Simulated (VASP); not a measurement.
Computed with PBE GGA, VASP's PBE PAW potentials (set 64) (plane waves; VASP).

VASP ran on this input.

**INCAR**
```
! general
SYSTEM   =  ZrSe2
PREC     =  Accurate
ENCUT    =  400
LREAL    =  F   ! projection in real space or not
LASPH    =  T   ! aspherical one-centre terms

! electronic loop
EDIFF    =  1E-8   ! SCF stop (eV)
NELM     =  100   ! most electronic steps
ALGO     =  Normal
LMAXMIX  =  4

! smearing
ISMEAR   =  0
SIGMA    =  0.05   ! width (eV)

! functional
GGA      =  PE

! ions
IBRION   =  1   ! quasi-Newton
NSW      =  30   ! most ionic steps
ISIF     =  2   ! forces and stress, cell fixed
EDIFFG   =  -0.001

! output
LWAVE    =  F
LCHARG   =  F
```

File KPOINTS:
```
Automatic
0
Gamma
6 6 3
```

File POSCAR:
```
ZrSe2
1.0
  1.9020956503  -3.2945265410   0.0000000000
  1.9020956503   3.2945265410   0.0000000000
  0.0000000000   0.0000000000   6.6444659285
Zr Se
1 2
Cart
  0.0000000000   0.0000000000   0.0000000000
  1.9020956503   1.0981777100   1.5802268509
  1.9020956503  -1.0981777100   5.0642390776
```

POTCAR, in this order: Zr_sv Se (PBE.64 set). Program: vasp_std.

The run wrote:

**OSZICAR**
```
       N       E                     dE             d eps       ncg     rms          rms(c)
DAV:   1     0.146994916778E+03    0.14699E+03   -0.10307E+04   560   0.110E+03
DAV:   2    -0.131824321524E+02   -0.16018E+03   -0.15803E+03   728   0.266E+02
DAV:   3    -0.211074360773E+02   -0.79250E+01   -0.79153E+01   928   0.568E+01
DAV:   4    -0.212783422402E+02   -0.17091E+00   -0.17088E+00   736   0.731E+00
DAV:   5    -0.212832758001E+02   -0.49336E-02   -0.49335E-02   856   0.915E-01    0.132E+01
DAV:   6    -0.196395449413E+02    0.16437E+01   -0.78442E+00   632   0.146E+01    0.532E+00
DAV:   7    -0.195828711745E+02    0.56674E-01   -0.48051E-01   736   0.417E+00    0.251E+00
DAV:   8    -0.195803877767E+02    0.24834E-02   -0.94637E-02   736   0.193E+00    0.501E-01
DAV:   9    -0.195820112805E+02   -0.16235E-02   -0.90203E-03   792   0.710E-01    0.234E-01
DAV:  10    -0.195823071931E+02   -0.29591E-03   -0.11634E-03   776   0.270E-01    0.711E-02
DAV:  11    -0.195823216084E+02   -0.14415E-04   -0.66131E-05   696   0.560E-02    0.252E-02
DAV:  12    -0.195823408988E+02   -0.19290E-04   -0.45127E-05   608   0.411E-02    0.959E-03
DAV:  13    -0.195823441936E+02   -0.32948E-05   -0.30488E-06   760   0.104E-02    0.304E-03
DAV:  14    -0.195823444517E+02   -0.25811E-06   -0.98011E-07   664   0.629E-03    0.870E-04
DAV:  15    -0.195823443958E+02    0.55881E-07   -0.84653E-08   712   0.180E-03    0.655E-04
DAV:  16    -0.195823444473E+02   -0.51504E-07   -0.11578E-08   520   0.625E-04    0.147E-04
DAV:  17    -0.195823444596E+02   -0.12285E-07   -0.13303E-09   360   0.279E-04    0.744E-05
DAV:  18    -0.195823444583E+02    0.13220E-08   -0.42867E-10   384   0.126E-04
   1 F= -.19582344E+02 E0= -.19582344E+02  d E =-.195823E+02
       N       E                     dE             d eps       ncg     rms          rms(c)
DAV:   1    -0.195823448872E+02   -0.42759E-06   -0.26017E-05   560   0.242E-02    0.265E-03
DAV:   2    -0.195823450055E+02   -0.11833E-06   -0.10137E-06   640   0.500E-03    0.108E-03
DAV:   3    -0.195823450332E+02   -0.27703E-07   -0.14899E-08   584   0.729E-04    0.716E-04
DAV:   4    -0.195823450714E+02   -0.38197E-07   -0.65437E-09   384   0.482E-04    0.761E-05
DAV:   5    -0.195823450742E+02   -0.28074E-08   -0.95659E-10   344   0.218E-04
   2 F= -.19582345E+02 E0= -.19582345E+02  d E =-.615949E-06
       N       E                     dE             d eps       ncg     rms          rms(c)
DAV:   1    -0.195823452166E+02   -0.14513E-06   -0.33195E-05   592   0.273E-02    0.300E-03
DAV:   2    -0.195823453601E+02   -0.14357E-06   -0.12879E-06   616   0.562E-03    0.123E-03
DAV:   3    -0.195823453915E+02   -0.31341E-07   -0.18920E-08   632   0.836E-04    0.805E-04
DAV:   4    -0.195823454350E+02   -0.43528E-07   -0.84885E-09   336   0.550E-04    0.791E-05
DAV:   5    -0.195823454370E+02   -0.19679E-08   -0.12697E-09   312   0.252E-04
   3 F= -.19582345E+02 E0= -.19582345E+02  d E =-.362724E-06
```

**OUTCAR**
```
------------------------ aborting loop because EDIFF is reached ----------------------------------------
  FORCE on cell =-STRESS in cart. coord.  units (eV):
  Direction    XX          YY          ZZ          XY          YZ          ZX
  --------------------------------------------------------------------------------------
  Total        0.0389070      0.0389070      0.0637118     -0.0000000      0.0000000      0.0000000
  in kB        0.7485533      0.7485534      1.2257876     -0.0000000      0.0000000      0.0000000
  external PRESSURE =       0.9076314 kB  Pullay stress =       0.0000000 kB
  volume of cell :       83.28
      direct lattice vectors                 reciprocal lattice vectors
     1.902095650 -3.294526541  0.000000000     0.262867958 -0.151766876  0.000000000
     1.902095650  3.294526541  0.000000000     0.262867958  0.151766876  0.000000000
     0.000000000  0.000000000  6.644465928     0.000000000  0.000000000  0.150501186
  FREE ENERGIE OF THE ION-ELECTRON SYSTEM (eV)
  ---------------------------------------------------
  free  energy   TOTEN  =       -19.5823454370 eV

  energy  without entropy=      -19.5823454370  energy(sigma->0) =      -19.58234544

 reached required accuracy - stopping structural energy minimisation
```
(Selected blocks of OUTCAR.)

**CONTCAR**
```
ZrSe2
   1.00000000000000
     1.9020956502999999   -3.2945265410000002    0.0000000000000000
     1.9020956502999999    3.2945265410000002    0.0000000000000000
     0.0000000000000000    0.0000000000000000    6.6444659284999998
  Zr              Se
     1     2
Direct
    -0.0000000000000000    0.0000000000000000    0.0000000000000000
     0.3333330000000032    0.6666669999999968    0.2377880375024388
     0.6666669999999968    0.3333330000000032    0.7622119624975612
```

Without a dispersion term in the relaxation, distances and binding between the weakly bound layers, chains or molecules are unreliable, and so is what depends on them.

The compound is ZrSe2 in the 1T layered structure. This run relaxes the ions in a fixed cell. Symmetry was kept, so distortions that lower it aren't found. The start is the result of an earlier pass.
